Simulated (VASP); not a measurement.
# CoO3F (R-3c) in VASP: single point with r2SCAN

Aim: the single point of CoO3F with r2SCAN.

Everything below comes from runs of VASP 6.6.1. Logs are shortened: lines on timing, memory, paths and dates and some standing lists are left out, and cuts for length are marked.

## Step 1: The structure

It takes space group R-3c (No. 167, trigonal). Conventional cell: a = 4.594 Å, b = 4.594 Å, c = 15.004 Å, α = 90.00°, β = 90.00°, γ = 120.00°. Co (site symmetry -3) has 6 O at 2.09 Å as nearest neighbours. Around F (site symmetry 32) lie 3 O at 1.27 Å. Around O (site symmetry 2) lie 1 F at 1.27 Å.

The cell was built by a generator and needn't be a form met in nature.

## Step 2: Single point, r2SCAN

Contents of POSCAR:

```
CoO3F
1.0
    4.5944164700      0.0000000000      0.0000000000
   -2.2972082300      3.9788831600      0.0000000000
   -2.2972082300      1.3262940500      5.0014912600
Co F O
2 2 6
Direct
    0.0000000000      0.0000000000      0.0000000000
    0.5000000000      0.5000000000      0.5000000000
    0.2500000000      0.7500000000      0.7500000000
    0.7500000000      0.2500000000      0.2500000000
    0.5264000000      0.7500000000      0.7500000000
    0.2500000000      0.0264000000      0.7500000000
    0.9736000000      0.4736000000      0.7500000000
    0.4736000000      0.2500000000      0.2500000000
    0.7500000000      0.9736000000      0.2500000000
    0.0264000000      0.5264000000      0.2500000000
```

Contents of INCAR.step1:

```
SYSTEM = CoO3F
PREC = Accurate
ENCUT = 520
ISMEAR = -5
SIGMA = 0.1
LREAL = .False.
LASPH = .True.
NELM = 100
LMAXMIX = 4
GGA = PE
ALGO = Normal
EDIFF = 1E-4
LWAVE = .True.
LCHARG = .False.
```

Contents of INCAR.step2:

```
SYSTEM = CoO3F
PREC = Accurate
ENCUT = 520
EDIFF = 1E-7
ISMEAR = -1
SIGMA = 0.1
LREAL = .False.
LASPH = .True.
NELM = 100
ALGO = Normal
ISIF = 2
LWAVE = .False.
LCHARG = .False.
LMAXMIX = 4
METAGGA = R2SCAN
LMIXTAU = .True.
LORBIT = 11
ISTART = 1
```

Contents of KPOINTS:

```
regular mesh
0
Gamma
  7 7 7
  0 0 0
```

Potentials or basis: VASP PAW PBE potentials, release 64 (Co, F, O).

Launch:

```
cat potpaw_PBE.64/Co/POTCAR potpaw_PBE.64/F/POTCAR potpaw_PBE.64/O/POTCAR > POTCAR
cp INCAR.step1 INCAR
mpirun -np 1 vasp_std > vasp.out
cp INCAR.step2 INCAR
mpirun -np 1 vasp_std > vasp.out
```

OUTCAR:

```text
SYSTEM = CoO3F
   PREC = Accurate
   ENCUT = 520
   EDIFF = 1E-7
   ISMEAR = -1
   LREAL = .False.
   LASPH = .True.
   NELM = 100
   ISIF = 2
   METAGGA = R2SCAN
   LORBIT = 11
   ISTART = 1

 ion  position               nearest neighbor table
   1  0.000  0.000  0.000-   6 2.09   9 2.09   8 2.09   5 2.09   7 2.09  10 2.09
   2  0.500  0.500  0.500-   7 2.09  10 2.09   8 2.09   5 2.09   9 2.09   6 2.09
   3  0.250  0.750  0.750-   5 1.27   6 1.27   7 1.27
   4  0.750  0.250  0.250-   8 1.27   9 1.27  10 1.27
   5  0.526  0.750  0.750-   3 1.27   2 2.09   1 2.09
   6  0.250  0.026  0.750-   3 1.27   1 2.09   2 2.09
   7  0.974  0.474  0.750-   3 1.27   2 2.09   1 2.09
   8  0.474  0.250  0.250-   4 1.27   2 2.09   1 2.09
   9  0.750  0.974  0.250-   4 1.27   1 2.09   2 2.09
  10  0.026  0.526  0.250-   4 1.27   2 2.09   1 2.09

  LATTYP: Found a trigonal (rhomboedric) cell.
 ALAT       =     5.6613729616
 COS(alpha) =     0.6707031822

  Lattice vectors:

 A1 = (  -0.0000000000,  -2.6525891100,   5.0014912600)
 A2 = (   2.2972082400,   1.3262940500,   5.0014912600)
 A3 = (  -2.2972082300,   1.3262940500,   5.0014912600)

Analysis of symmetry for initial positions (statically):
=====================================================================
 Subroutine PRICEL returns:
 Original cell was already a primitive cell.

 Routine SETGRP: Setting up the symmetry group for a
 trigonal (rhombohedral) supercell.

 Subroutine GETGRP returns: Found 12 space group operations
 (whereof  6 operations were pure point group operations)
 out of a pool of 12 trial point group operations.

The static configuration has the point symmetry S_6 .
 The point group associated with its full space group is D_3d.

Analysis of symmetry for dynamics (positions and initial velocities):
=====================================================================
 Subroutine PRICEL returns:
 Original cell was already a primitive cell.

 Routine SETGRP: Setting up the symmetry group for a
 trigonal (rhombohedral) supercell.

 Subroutine GETGRP returns: Found 12 space group operations
 (whereof  6 operations were pure point group operations)
 out of a pool of 12 trial point group operations.

The dynamic configuration has the point symmetry S_6 .
 The point group associated with its full space group is D_3d.

 Subroutine INISYM returns: Found 12 space group operations
 (whereof  6 operations are pure point group operations),
 and found     1 'primitive' translations

[... 132 lines left out ...]
  Fermi-wavevector in a.u.,A,eV,Ry     =   1.483249  2.802935 29.933200  2.200028
  Thomas-Fermi vector in A             =   2.596934
   LORBIT       =     11    0 simple, 1 ext, 2 COOP (PROOUT), +10 PAW based schemes
   METAGGA = R2SCAN    functional components
   LHFCALC =     F    Hartree Fock is set to
   AEXX    =    0.0000 exact exchange contribution
   IVDW    =     0    specifies the selected vdW correction
   LEPSILON=     F    determine dielectric tensor
   LRPA    =     F    only Hartree local field effects (RPA)
 non-spin polarized calculation
  energy-cutoff  :      520.00
  volume of cell :       91.43
 maximum number of plane-waves:      2485
 NGX is ok and might be reduce to    36

 number of electron      68.0000005 magnetization

 Free energy of the ion-electron system (eV)
  ---------------------------------------------------
  ext. energy  EPLUGINS =         0.00000000
  ---------------------------------------------------
  free energy    TOTEN  =       -44.82813096 eV

  energy without entropy =      -44.63860118  energy(sigma->0) =      -44.73336607

 E-fermi :   5.9113     XC(G=0): -12.0133

 val. band max:        5.8862456175   @ k =   0.4286  -0.0000   0.0000
 cond. band min:       5.9285872488   @ k =   0.1429   0.1429  -0.0000
 fundamental gap:      0.0423416313
 Fermi energy:         5.9112729570

 k-point     1 :       0.0000    0.0000    0.0000
  band No.  band energies     occupation
      1     -32.9070      2.00000
      2     -32.8426      2.00000
      3     -20.0488      2.00000
      4     -20.0488      2.00000
      5     -19.9180      2.00000
      6     -19.9180      2.00000
[... 1021 lines left out ...]
     39       9.6786      0.00000
     40       9.8515      0.00000

 [... further k-points ...]

------------------------ aborting loop because EDIFF is reached ----------------------------------------

  FORCE on cell =-STRESS in cart. coord.  units (eV):
  Direction    XX          YY          ZZ          XY          YZ          ZX
  --------------------------------------------------------------------------------------
  -------------------------------------------------------------------------------------
  Total       59.9800603     59.9801140     -4.9203868      0.0000001      0.0000003     -0.0000000
  in kB     1051.0573645   1051.0583056    -86.2221338      0.0000013      0.0000058     -0.0000001
  external PRESSURE =     671.9645121 kB  Pullay stress =       0.0000000 kB

 VOLUME and BASIS-vectors are now :
 -----------------------------------------------------------------------------
  energy-cutoff  :      520.00
  volume of cell :       91.43
      direct lattice vectors                 reciprocal lattice vectors
     4.594416470  0.000000000  0.000000000     0.217655497  0.125663403  0.066646797
    -2.297208230  3.978883160  0.000000000     0.000000000  0.251326807 -0.066646772
    -2.297208230  1.326294050  5.001491260     0.000000000  0.000000000  0.199940367

 POSITION                                       TOTAL-FORCE (eV/Angst)
 -----------------------------------------------------------------------------------
      0.00000      0.00000      0.00000         0.000000      0.000000     -0.000000
      0.00000      2.65259      2.50075         0.000000     -0.000000     -0.000000
     -2.29721      3.97888      3.75112         0.000000     -0.000000     -0.000000
      2.29721      1.32629      1.25037         0.000000     -0.000000     -0.000000
     -1.02731      3.97888      3.75112        18.329698     -0.000000     -0.000000
     -0.63495      1.09976      3.75112        -9.164849     15.873991     -0.000000
      1.66226      2.87912      3.75112        -9.164849    -15.873991      0.000000
      1.02731      1.32629      1.25037       -18.329698      0.000000      0.000000
      0.63495      4.20541      1.25037         9.164849    -15.873991      0.000000
     -1.66226      2.42606      1.25037         9.164849     15.873991     -0.000000
 -----------------------------------------------------------------------------------
    total drift:                                0.000000      0.000000      0.000000

  FREE ENERGIE OF THE ION-ELECTRON SYSTEM (eV)
  ---------------------------------------------------
  free  energy   TOTEN  =       -44.8281309571 eV

  energy  without entropy=      -44.6386011786  energy(sigma->0) =      -44.73336607

 total charge

# of ion       s       p       d       tot
------------------------------------------
    1        0.270   0.335   7.311   7.916
    2        0.270   0.335   7.311   7.916
    3        1.838   4.334   0.000   6.172
    4        1.838   4.334   0.000   6.172
    5        1.620   3.413   0.000   5.033
    6        1.620   3.413   0.000   5.033
    7        1.620   3.413   0.000   5.033
    8        1.620   3.413   0.000   5.033
    9        1.620   3.413   0.000   5.033
   10        1.620   3.413   0.000   5.033
--------------------------------------------------
tot         13.934  29.817  14.622  58.374
```

Run time: 9.6 min. Hardware: 1 thread of AMD EPYC 9R45 (Zen 5), shared host; peak memory 0.28 GiB.

What came out:

| Quantity | Value |
| --- | --- |
| Free energy | -44.8281 eV |
| Pressure | 67.2 GPa |
| Largest force | 18.330 eV/Å |
| Band gap on the k mesh | none (metal or under the smearing width) |
| Valence electrons inside the program's atomic spheres | Co 7.92; F 6.17; O 5.03 |

Forces on the atoms (eV/Å):
```
Co    0.000   0.000   0.000
Co    0.000   0.000   0.000
F     0.000   0.000   0.000
F     0.000   0.000   0.000
O    18.330   0.000   0.000
O    -9.165  15.874   0.000
O    -9.165 -15.874   0.000
O   -18.330   0.000   0.000
O     9.165 -15.874   0.000
O     9.165  15.874   0.000
```

Stress tensor (GPa, compression positive):
```
105.11   0.00   0.00
  0.00 105.11   0.00
  0.00   0.00  -8.62
```

Caveat: the pressure on the cell as given is tens of GPa; the PAW data sets were made with another functional, which shifts forces and pressure a little; the run has no spin polarisation; semilocal functionals often make such compounds metallic where correlation or magnetic order opens a gap, which also shifts bond lengths.
